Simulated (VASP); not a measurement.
# RbZnF3 (Pm-3m) in VASP: settings compared

Aim: see how the results for RbZnF3 move with the level of theory and the settings. Levels: PBE, r2SCAN. Tasks: single point.

All numbers are computed with VASP 6.6.1; they aren't measurements. Logs are shortened: lines on timing, memory, paths and dates and some standing lists are left out, and cuts for length are marked.

### 1 The crystal as given

The structure is cubic, space group Pm-3m (No. 221). The conventional cell has a = 4.107 Å, b = 4.107 Å, c = 4.107 Å, α = 90.00°, β = 90.00°, γ = 90.00°. Rb (site symmetry m-3m) has 12 F at 2.90 Å as nearest neighbours. Zn (site symmetry m-3m) has 6 F at 2.05 Å as nearest neighbours. F (site symmetry 4/mmm) has 2 Zn at 2.05 Å as nearest neighbours.

The cell was built by a generator and needn't be a form met in nature.

### 2 Single point, PBE

The input, INCAR:

```
ALGO = Normal ; EDIFF = 1E-6
ENCUT = 520 ; GGA = PE
ISIF = 2 ; ISMEAR = -1
LASPH = T ; LCHARG = T
LELF = T ; LREAL = F
LVHAR = T ; LWAVE = F
NBANDS = 29 ; NELM = 100
PREC = Accurate ; SIGMA = 0.02
```

The input, KPOINTS:

```
k-points
0
Gamma
  6 6 6
```

The input, POSCAR:

```
RbZnF3
1.0
    4.1067856870      0.0000000000      0.0000000000
    0.0000000000      4.1067856870      0.0000000000
    0.0000000000      0.0000000000      4.1067856870
Rb Zn F
1 1 3
Direct
    0.0000000000      0.0000000000      0.0000000000
    0.5000000000      0.5000000000      0.5000000000
    0.5000000000      0.5000000000      0.0000000000
    0.5000000000      0.0000000000      0.5000000000
    0.0000000000      0.5000000000      0.5000000000
```

Potentials or basis: VASP PAW PBE potentials, release 64 (Rb_sv, Zn, F).

Started as:

```sh
cat potpaw_PBE.64/Rb_sv/POTCAR potpaw_PBE.64/Zn/POTCAR potpaw_PBE.64/F/POTCAR > POTCAR
mpirun -np 1 vasp_std > vasp.out
```

OUTCAR:

```text
EDIFF = 1E-6
   ENCUT = 520
   GGA = PE
   ISIF = 2
   ISMEAR = -1
   LASPH = T
   LREAL = F
   NELM = 100
   PREC = Accurate

 ion  position               nearest neighbor table
   1  0.000  0.000  0.000-   3 2.90   4 2.90   5 2.90   4 2.90   5 2.90   3 2.90   5 2.90   5 2.90
                             3 2.90   4 2.90   4 2.90   3 2.90   2 3.56   2 3.56   2 3.56   2 3.56
   2  0.500  0.500  0.500-   3 2.05   4 2.05   5 2.05   3 2.05   4 2.05   5 2.05   1 3.56   1 3.56
                             1 3.56   1 3.56   1 3.56   1 3.56   1 3.56   1 3.56
   3  0.500  0.500  0.000-   2 2.05   2 2.05   1 2.90   1 2.90   1 2.90   1 2.90
   4  0.500  0.000  0.500-   2 2.05   2 2.05   1 2.90   1 2.90   1 2.90   1 2.90
   5  0.000  0.500  0.500-   2 2.05   2 2.05   1 2.90   1 2.90   1 2.90   1 2.90

  LATTYP: Found a simple cubic cell.
 ALAT       =     4.1067856870

  Lattice vectors:

 A1 = (   4.1067856870,   0.0000000000,   0.0000000000)
 A2 = (   0.0000000000,   4.1067856870,   0.0000000000)
 A3 = (   0.0000000000,   0.0000000000,   4.1067856870)

Analysis of symmetry for initial positions (statically):
=====================================================================
 Subroutine PRICEL returns:
 Original cell was already a primitive cell.

 Routine SETGRP: Setting up the symmetry group for a
 simple cubic supercell.

 Subroutine GETGRP returns: Found 48 space group operations
 (whereof 48 operations were pure point group operations)
 out of a pool of 48 trial point group operations.

The static configuration has the point symmetry O_h .

Analysis of symmetry for dynamics (positions and initial velocities):
=====================================================================
 Subroutine PRICEL returns:
 Original cell was already a primitive cell.

 Routine SETGRP: Setting up the symmetry group for a
 simple cubic supercell.

 Subroutine GETGRP returns: Found 48 space group operations
 (whereof 48 operations were pure point group operations)
 out of a pool of 48 trial point group operations.

The dynamic configuration has the point symmetry O_h .

 Subroutine INISYM returns: Found 48 space group operations
 (whereof 48 operations are pure point group operations),
 and found     1 'primitive' translations

----------------------------------------------------------------------------------------

                                     Primitive cell

  volume of cell :      69.2638

  direct lattice vectors                    reciprocal lattice vectors
     4.106785687  0.000000000  0.000000000     0.243499436  0.000000000  0.000000000
     0.000000000  4.106785687  0.000000000     0.000000000  0.243499436  0.000000000
     0.000000000  0.000000000  4.106785687     0.000000000  0.000000000  0.243499436

  length of vectors
     4.106785687  4.106785687  4.106785687     0.243499436  0.243499436  0.243499436

  position of ions in fractional coordinates (direct lattice)
     0.000000000  0.000000000  0.000000000
     0.500000000  0.500000000  0.500000000
     0.500000000  0.500000000  0.000000000
     0.500000000  0.000000000  0.500000000
     0.000000000  0.500000000  0.500000000

  ion indices of the primitive-cell ions
   primitive index   ion index
                 1           1
                 2           2
                 3           3
                 4           4
                 5           5

----------------------------------------------------------------------------------------

 KPOINTS: k-points

Automatic generation of k-mesh.
 Grid dimensions read from file:
 generate k-points for:    6    6    6

 Generating k-lattice:

  Cartesian coordinates                     Fractional coordinates (reciprocal lattice)
     0.040583239  0.000000000  0.000000000     0.166666667  0.000000000  0.000000000
     0.000000000  0.040583239  0.000000000     0.000000000  0.166666667  0.000000000
     0.000000000  0.000000000  0.040583239     0.000000000  0.000000000  0.166666667

  Length of vectors
     0.040583239  0.040583239  0.040583239

  Shift w.r.t. Gamma in fractional coordinates (k-lattice)
     0.000000000  0.000000000  0.000000000

 Subroutine IBZKPT returns following result:
 ===========================================

 Found     20 irreducible k-points:

 Following reciprocal coordinates:
            Coordinates               Weight
  0.000000  0.000000  0.000000      1.000000
  0.166667  0.000000  0.000000      6.000000
  0.333333  0.000000  0.000000      6.000000
  0.500000  0.000000  0.000000      3.000000
  0.166667  0.166667  0.000000     12.000000
  0.333333  0.166667  0.000000     24.000000
[... 12 lines left out ...]
  0.500000  0.500000  0.333333      6.000000
  0.500000  0.500000  0.500000      1.000000
   k-points           NKPTS =     20   k-points in BZ     NKDIM =     20   number of bands    NBANDS=     29
   number of dos      NEDOS =    301   number of ions     NIONS =      5
   total plane-waves  NPLWV =  32768
   dimension x,y,z NGX =    32 NGY =   32 NGZ =   32
   dimension x,y,z NGXF=    64 NGYF=   64 NGZF=   64
   ions per type =               1   1   3
   NGX,Y,Z   is equivalent  to a cutoff of  12.95, 12.95, 12.95 a.u.
   NGXF,Y,Z  is equivalent  to a cutoff of  25.91, 25.91, 25.91 a.u.
 SYSTEM =  unknown system
   PREC   = accura    normal or accurate (medium, high low for compatibility)
   ISTART =      0    job   : 0-new  1-cont  2-samecut
   ICHARG =      2    charge: 1-file 2-atom 10-const
   ISPIN  =      1    spin polarized calculation?
   LNONCOLLINEAR =      F non collinear calculations
   LSORBIT =      F    spin-orbit coupling
   LASPH  =      T    aspherical Exc in radial PAW
   ENCUT  =  520.0 eV  38.22 Ry    6.18 a.u.   7.64  7.64  7.64*2*pi/ulx,y,z
   NELM   =    100;   NELMIN=  2; NELMDL= -5     # of ELM steps
   EDIFF  = 0.1E-05   stopping-criterion for ELM
   LREAL  =      F    real-space projection
   EDIFFG = 0.1E-04   stopping-criterion for IOM
   NSW    =      0    number of steps for IOM
   IBRION =     -1    ionic relax: 0-MD 1-quasi-New 2-CG
   NFREE  =      0    steps in history (QN), initial steepest desc. (CG)
   ISIF   =      2    stress and relaxation
   ISYM   =      2    0-nonsym 1-usesym 2-fastsym
   POTIM  = 0.5000    time-step for ionic-motion
   TEBEG  =    0.0;   TEEND  =   0.0 temperature during run
   PSTRESS=    0.0 pullay stress
   NELECT =      42.0000    total number of electrons
   NUPDOWN=      -1.0000    fix difference up-down
   EMIN   =  10.00;   EMAX   =-10.00  energy-range for DOS
   EFERMI =   0.00;   METHOD = LEGACY
   ISMEAR =    -1;   SIGMA  =   0.02  broadening in eV -4-tet -1-fermi 0-gaus
   EFERMI_NEDOS =   21; number of points for ismear=-14 and -15
   IALGO  =     38    algorithm
   IMIX   =      4    mixing-type and parameters
     AMIX     =   0.40;   BMIX     =  1.00
     AMIX_MAG =   1.60;   BMIX_MAG =  1.00
  volume/ion in A,a.u.               =      13.85        93.48
  Fermi-wavevector in a.u.,A,eV,Ry     =   1.385657  2.618513 26.123820  1.920047
  Thomas-Fermi vector in A             =   2.510047
   LORBIT       =      0    0 simple, 1 ext, 2 COOP (PROOUT), +10 PAW based schemes
   GGA     = PE    functional components
   LHFCALC =     F    Hartree Fock is set to
   AEXX    =    0.0000 exact exchange contribution
   IVDW    =     0    specifies the selected vdW correction
   LEPSILON=     F    determine dielectric tensor
   LRPA    =     F    only Hartree local field effects (RPA)
 non-spin polarized calculation
  energy-cutoff  :      520.00
  volume of cell :       69.26
 maximum number of plane-waves:      1890
 NGX is ok and might be reduce to    32
   NGX = 15   NGY = 15   NGZ = 15

 number of electron      42.0000011 magnetization

 Free energy of the ion-electron system (eV)
  ---------------------------------------------------
  ext. energy  EPLUGINS =         0.00000000
  ---------------------------------------------------
  free energy    TOTEN  =       -20.03068876 eV

  energy without entropy =      -20.03068876  energy(sigma->0) =      -20.03068876

 E-fermi :  -0.3718     XC(G=0):  -9.9891

 val. band max:       -0.8331114371   @ k =   0.5000   0.5000   0.5000
 cond. band min:       2.9757747626   @ k =   0.0000   0.0000   0.0000
 fundamental gap:      3.8088861997
 Fermi energy:        -0.3717683705

 k-point     1 :       0.0000    0.0000    0.0000
  band No.  band energies     occupation
      1     -24.1292      2.00000
      2     -21.9629      2.00000
      3     -21.5192      2.00000
      4     -21.5192      2.00000
      5      -8.2509      2.00000
      6      -8.2509      2.00000
[... 21 lines left out ...]
     28      10.7581      0.00000
     29      13.3939      0.00000

 k-point     2 :       0.1667    0.0000    0.0000
  band No.  band energies     occupation
      1     -24.1043      2.00000
      2     -21.9570      2.00000
      3     -21.5449      2.00000
      4     -21.5172      2.00000
      5      -8.2439      2.00000
      6      -8.2147      2.00000
[... 21 lines left out ...]
     28      10.8648      0.00000
     29      13.2842      0.00000

 k-point     3 :       0.3333    0.0000    0.0000
  band No.  band energies     occupation
      1     -24.0524      2.00000
      2     -21.9481      2.00000
      3     -21.5944      2.00000
      4     -21.5140      2.00000
      5      -8.2277      2.00000
      6      -8.1390      2.00000
[... 21 lines left out ...]
     28      11.1087      0.00000
     29      13.2389      0.00000

 k-point     4 :       0.5000    0.0000    0.0000
  band No.  band energies     occupation
      1     -24.0254      2.00000
      2     -21.9473      2.00000
      3     -21.6170      2.00000
      4     -21.5124      2.00000
      5      -8.2187      2.00000
      6      -8.0993      2.00000
[... 21 lines left out ...]
     28      12.4424      0.00000
     29      12.5868      0.00000

 k-point     5 :       0.1667    0.1667    0.0000
  band No.  band energies     occupation
      1     -24.0818      2.00000
      2     -21.9445      2.00000
      3     -21.5573      2.00000
      4     -21.5298      2.00000
      5      -8.2797      2.00000
      6      -8.1793      2.00000
[... 21 lines left out ...]
     28      10.8766      0.00000
     29      12.7979      0.00000
[... 382 lines left out ...]
     28      11.4071      0.00000
     29      12.7015      0.00000

 k-point    18 :       0.5000    0.3333    0.3333
  band No.  band energies     occupation
      1     -23.9586      2.00000
      2     -21.7307      2.00000
      3     -21.6583      2.00000
      4     -21.6201      2.00000
      5      -8.5263      2.00000
      6      -8.5169      2.00000
[... 21 lines left out ...]
     28      12.5144      0.00000
     29      12.9750      0.00000

 k-point    19 :       0.5000    0.5000    0.3333
  band No.  band energies     occupation
      1     -23.9504      2.00000
      2     -21.6722      2.00000
      3     -21.6590      2.00000
      4     -21.6590      2.00000
      5      -8.5836      2.00000
      6      -8.5836      2.00000
[... 21 lines left out ...]
     28      13.0746      0.00000
     29      13.0746      0.00000

 k-point    20 :       0.5000    0.5000    0.5000
  band No.  band energies     occupation
      1     -23.9442      2.00000
      2     -21.6554      2.00000
      3     -21.6554      2.00000
      4     -21.6554      2.00000
      5      -8.6457      2.00000
      6      -8.6457      2.00000
[... 21 lines left out ...]
     28      12.9990      0.00000
     29      13.6672      0.00000

------------------------ aborting loop because EDIFF is reached ----------------------------------------

  FORCE on cell =-STRESS in cart. coord.  units (eV):
  Direction    XX          YY          ZZ          XY          YZ          ZX
  --------------------------------------------------------------------------------------
  -------------------------------------------------------------------------------------
  Total        2.0882955      2.0882955      2.0882955     -0.0000000     -0.0000000      0.0000000
  in kB       48.3054815     48.3054815     48.3054815     -0.0000000     -0.0000000      0.0000000
  external PRESSURE =      48.3054815 kB  Pullay stress =       0.0000000 kB

 VOLUME and BASIS-vectors are now :
 -----------------------------------------------------------------------------
  energy-cutoff  :      520.00
  volume of cell :       69.26
      direct lattice vectors                 reciprocal lattice vectors
     4.106785687  0.000000000  0.000000000     0.243499436  0.000000000  0.000000000
     0.000000000  4.106785687  0.000000000     0.000000000  0.243499436  0.000000000
     0.000000000  0.000000000  4.106785687     0.000000000  0.000000000  0.243499436

 POSITION                                       TOTAL-FORCE (eV/Angst)
 -----------------------------------------------------------------------------------
      0.00000      0.00000      0.00000         0.000000      0.000000      0.000000
      2.05339      2.05339      2.05339         0.000000      0.000000      0.000000
      2.05339      2.05339      0.00000         0.000000      0.000000      0.000000
      2.05339      0.00000      2.05339         0.000000      0.000000      0.000000
      0.00000      2.05339      2.05339         0.000000      0.000000      0.000000
 -----------------------------------------------------------------------------------
    total drift:                                0.000000     -0.000000     -0.000000

  FREE ENERGIE OF THE ION-ELECTRON SYSTEM (eV)
  ---------------------------------------------------
  free  energy   TOTEN  =       -20.0306887552 eV

  energy  without entropy=      -20.0306887552  energy(sigma->0) =      -20.03068876
```

It took 21 s on 1 thread of AMD EPYC 9R45 (Zen 5), shared host; peak memory 0.17 GiB.

Results:

| Item | Value |
| --- | --- |
| Free energy | -20.0307 eV |
| Pressure | 4.8 GPa |
| Band gap on the k mesh | 3.81 eV, indirect (least direct gap 5.28 eV) |

Levels at points of the mesh, in eV from the valence-band top:
```
           k point  band 18  band 19  band 20  band 21  band 22  band 23  band 24  band 25
(0.00, 0.00, 0.00)    -1.81    -1.47    -1.47    -1.47     3.81     8.69     8.69     9.94
(0.50, 0.00, 0.00)    -1.78    -1.55    -1.45    -1.45     6.52     8.59     9.76    11.41
(0.50, 0.50, 0.00)    -1.64    -1.64    -1.28     0.00     7.79    10.44    10.59    10.59
(0.50, 0.50, 0.50)    -1.26    -1.26     0.00     0.00     8.35     8.35     8.35     9.87
```

A k mesh can miss the band edges. PBE gaps usually lie below the measured ones, often by a third to a half.

[end of part 1 of 3]
